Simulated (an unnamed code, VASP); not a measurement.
## SiTe2 in two plane-wave programs

Wanted: the spread between two codes on one cell, functional and k mesh. The cell is taken from a series of runs on this material, whose earlier steps may have relaxed, scaled, displaced or heated it; both programs get it as it stands.

Method: plane waves, with VASP 6.6.1 beside it; LDA, in the unnamed code.

## Step 1: The starting structure

The cell holds 3 atoms: 1 Si and 2 Te. Its edges and angles: a = 3.714 Å, b = 3.714 Å, c = 30.424 Å, α = 90.0°, β = 90.0°, γ = 120.0°. Vacuum lies along c.

## Step 2: unnamed code: zone-centre phonons, LDA

The unnamed code runs on its default PAW (the set named soft_2) files.

Second derivatives magnify differences that forces hide, and they need a tight electronic threshold.

Contents of input.yaml:

```yaml
crystal:
  lattice:
    - [3.7138829999, 0.0, 0.0]
    - [-1.8569415, 3.2163170246, 0.0]
    - [0.0, 0.0, 30.424]
  atoms:
    - { symbol: Si, position: [0.0, 0.0, 0.328687878] }
    - { symbol: Te, position: [0.3333333333, 0.6666666667, 0.3816221791] }
    - { symbol: Te, position: [0.6666666667, 0.3333333333, 0.2757535769] }
  periodic: [true, true, false]
kpoints:
  mp_grid: { grid: [18, 18, 1] }
hamiltonian:
  xc: lda
scf:
  occupations: { method: methfessel_paxton, width: 0.15 }
output:
  eigenvalues: true
phonons:
  method: dfpt
```

Command:

```console
$ dft run input.yaml --threads 8 --pin off --max-ram 14336MiB --backend cpu --events-out ev --progress --plain --runs-dir out
```

Numbers of over 12 decimals in the logs are rounded to 6 here.

Log:

```text
Warning: crystal.symmetry: narrowed to the stabiliser of the run's FFT grids — unitary ops 12 → 6. A phonons.method: dfpt run fills in the rows of the dynamical matrix that it does not solve by its symmetry operations, which is exact only for operations that map its FFT grids onto themselves: filled in by any other, the frequencies could depend on the order in which like atoms are typed, or, by more than the grids' own error, on where the crystal sits among the grids' points. Excluded: 6 operations. The run can therefore solve more perturbations, solve them on more k-points, or both, and cost more. [rest of the remark cut]
Engine: dft, aarch64-unknown-linux-gnu
Pseudopotentials: kind: paw
Pseudopotential: Si, paw, valence charge 4, recommended cutoff 420 eV (normal), Si.paw
Pseudopotential: Te, paw, valence charge 16, recommended cutoff 420 eV (normal), Te.paw
Functional definition: SPW92
  exchange = slater_x
  correlation = pw_c
Crystal: 3 atoms, lattice volume = 363.415 Å³
Basis set: ecut = 420 eV, 7109 PW (Γ), exchange–correlation on 50×50×432 points (8 copies of the dense FFT grid, shifted against one another)
Bands: 22, of which v1, the nominal top of the filled ones, is band 18 counted from 1 (17 counted from 0)
Symmetry: 12 space group operations
k-points: 91 of 324 (irreducible under 2 space group operations, time reversal used)
Non-local potential: Si, projectors of the file, l = 0: 2, l = 1: 2, l = 2: 2
Non-local potential: Te, projectors of the file, l = 0: 2, l = 1: 2, l = 2: 2, l = 3: 2
PAW form: soft (Blöchl's): semilocal exchange-correlation on the pseudo side does not see the compensation charge
PAW frozen core: Si, regenerated for the run's functional, and the local potential with it (the file was generated under x = pbe(κ = 0.804, μ = 0.219515), c = pbe(β = 0.066725))
PAW frozen core: Te, regenerated for the run's functional, and the local potential with it (the file was generated under x = pbe(κ = 0.804, μ = 0.219515), c = pbe(β = 0.066725))
PAW one-centre angular grid: Si, 110 points (default); XC on 64 Gauss nodes
PAW one-centre angular grid: Te, 590 points (default); XC on 64 Gauss nodes
Initial density: superposition of atomic densities (neutral atoms: chi_scale 0, normalization atom), corrected by the library's trained network
Initial wavefunctions: pseudopotential atomic-orbital guess
Functional: x = slater, c = lda
SCF iter   1: F=—  HF=-14262.823255 eV  |F-HF|=—  |Δ(HF+E_count)|=         —  Δρ=2.17e-3  dr2=1.16e-2  ethr=1.77e-3  ⟨swp⟩=14.4  Hψ=16559  notcnv=0
preconditioner: auto → LDOS  [insulator: Δε(μ)=0.100 eV  Ē_g=8.585 eV  σ=0.150 eV  W_gap=0.50  n_scr=16 (ndim 8)  ℏωp=7.8 eV  f_vac=0.752  D(μ)=1.29/eV (n_scr^D=6)  ε∞_Penn≈1.8  β→1.0]
SCF iter   2: F=—  HF=-14262.821920 eV  |F-HF|=—  |Δ(HF+E_count)|=   1.33e-3  S|Δr|=    0.00e0  Δρ=6.00e-4  dr2=3.43e-3  ethr=3.24e-5  ⟨swp⟩=3.3  Hψ=5349  notcnv=0
SCF iter   3: F=—  HF=-14262.820797 eV  |F-HF|=—  |Δ(HF+E_count)|=   1.12e-3  S|Δr|=    0.00e0  Δρ=2.56e-4  dr2=5.72e-4  ethr=9.53e-6  ⟨swp⟩=3.0  Hψ=4272  notcnv=0
SCF iter   4: F=—  HF=-14262.820660 eV  |F-HF|=—  |Δ(HF+E_count)|=   1.37e-4  S|Δr|=    0.00e0  Δρ=5.84e-5  dr2=1.37e-5  ethr=1.59e-6  ⟨swp⟩=3.7  Hψ=4999  notcnv=0
SCF iter   5: F=—  HF=-14262.820658 eV  |F-HF|=—  |Δ(HF+E_count)|=   2.55e-6  S|Δr|=    0.00e0  Δρ=1.19e-5  dr2=3.44e-7  ethr=3.81e-8  ⟨swp⟩=2.7  Hψ=4016  notcnv=0
SCF iter   6: F=—  HF=-14262.820695 eV  |F-HF|=—  |Δ(HF+E_count)|=   3.75e-5  S|Δr|=    0.00e0  Δρ=2.96e-6  dr2=4.52e-8  ethr=9.54e-10  ⟨swp⟩=3.2  Hψ=4423  notcnv=0
SCF iter   7: F=—  HF=-14262.820696 eV  |F-HF|=—  |Δ(HF+E_count)|=   1.46e-7  S|Δr|=    0.00e0  Δρ=4.87e-7  dr2=9.60e-10  ethr=1.25e-10  ⟨swp⟩=3.3  Hψ=3465  notcnv=0
SCF iter   8: F=—  HF=-14262.820696 eV  |F-HF|=—  |Δ(HF+E_count)|=   4.21e-9  S|Δr|=    0.00e0  Δρ=1.32e-7  dr2=3.84e-11  ethr=2.67e-12  ⟨swp⟩=3.4  Hψ=4607  notcnv=0
SCF iter   9: F=-14262.820696 eV  HF=-14262.820696 eV  |F-HF|=6.55e-11  |Δ(HF+E_count)|=   2.57e-9  S|Δr|=    0.00e0  Δρ=1.90e-8  dr2=9.92e-13  ethr=1.00e-12  ⟨swp⟩=14.5  Hψ=15797  notcnv=0
SCF 1 converged in 9 iterations: F = -14262.820696 eV  dr2 = 9.92e-13
  greatest PAW one-centre occupation: 0.999 electrons in one spin orbital (limit 2), on the Te atom at site 2 (counted from 0), in its partial waves of l = 2
DFPT response loops at Γ: preconditioner auto → none (partly filled bands, converged f_vac=0.750); β = 0.50; Broyden in place of MSR1
SCF converged after 9 iterations
Stability not checked: this state was not tested for a lower state beside it, because cold or Methfessel-Paxton smearing, or corrected tetrahedra, fill the levels in a way that the test cannot read (fill_not_monotonic; see scf.lower_state_search)
Free energy (F): -14262.820696 eV
Harris-Foulkes:  -14262.820696 eV  (|F-HF|=6.55e-11)
Internal energy: -14262.821512 eV  (E = F + TS)
E sigma→0 (E₀):  -14262.820900 eV
Entropy (-TS):   0.000817 eV (0.272 meV/atom)
Fermi energy:    -4.996782 eV
--- Per-component energies (eV) ---
  E_band       = -997.696881
  E_kinetic    = 406.391538
  E_local      = -59057.207727  (includes V_loc(G=0)·N_el)
  E_nonlocal   = -583.507489
  E_hartree    = 29631.400188
  E_xc         = -303.416194
  E_vxc        = -258.073789  (∫ρ·V_xc dr)
  E_paw        = -9506.066043  (= ΣΔE_a)
  E_vpaw       = -768.099438  (= ΣTr[D̂ρ^β])
  E_aug_tail   = -0.000397  (compensation charges beyond the density's cutoff)
  E_ewald      = 25148.142959
  E_core_change = 1.441653  (= ΣΔE_core)
  E_smearing   = 0.000817  (= −TS)
  E_closure    = 0.000000  (closes the sum)
  Σ components = -14262.820696   (vs F -14262.820696, Δ=0.00e0)
--- Band table (eV; the first three rows and the last of 91) ---
  k-point 0: bands = [... 14 lower, -5.5065, -5.5065, -4.9160, -4.9160, -3.4892, -1.7637, -1.6104, -1.6104]
  k-point 1: bands = [... 14 lower, -6.0362, -5.7170, -5.1381, -4.8029, -3.1662, -1.7946 (-1.7946°), -1.5623, -1.4446]
  k-point 2: bands = [... 14 lower, -6.9421, -6.1047, -5.7547, -4.7053, -2.8519, -1.9894, -1.4017, -0.8880]
  k-point 90: bands = [... 14 lower, -9.1429, -8.3910, -7.1788, -5.9889, -3.9470, -1.9605, -0.4249, 0.1086]
  ° read free of the cell's end (the report's vacuum.weakly_bound_levels)
--- Phonons (Γ-DFPT): 6 representative perturbations + reference, on 91 of 324 k-points (Σ response iterations 22) ---
  ASR residual: 3.057e-5 → 0.000e0 eV/Å²; symmetrization residual: 7.918e-6 eV/Å²
  The last average, over the group as it would stand without the narrowing to the FFT grids, took up to 2.536e-6 eV/Å² of the zone centre's force constants
  ASR residual per site (eV/Å²): 7.17e-6 2.55e-5 3.06e-5
  Γ frequencies (cm⁻¹): 0.00 0.00 0.00 83.98 83.98 149.81 204.10 204.10 301.50
  non-analytic LO–TO correction: not included (Born effective charges unavailable; polar crystals: no LO–TO splitting at Γ)
```

Wall time 74 s (8 threads of Arm Neoverse V1, shared host); peak memory 2.6 GiB.

The column dr2 measures how far the density is from self-consistency, as an energy; F and HF (Harris–Foulkes) agree once it is small.

[end of part 1 of 2]

[Lines on the potential files, build, host, timing and source positions are cut from VASP's logs without a mark.]

[Logs are printed without paths, hosts, clocks, repeated set-up lines and the standing remarks that a program may print on its own settings, such as how far it seeks lower states.]

[Hosts, paths, dates, database ids (printed as entryN), source tags and the programs' standing remarks are cut or masked in the printed files.]

[VASP runs that did not converge can be left out without a line of their own.]
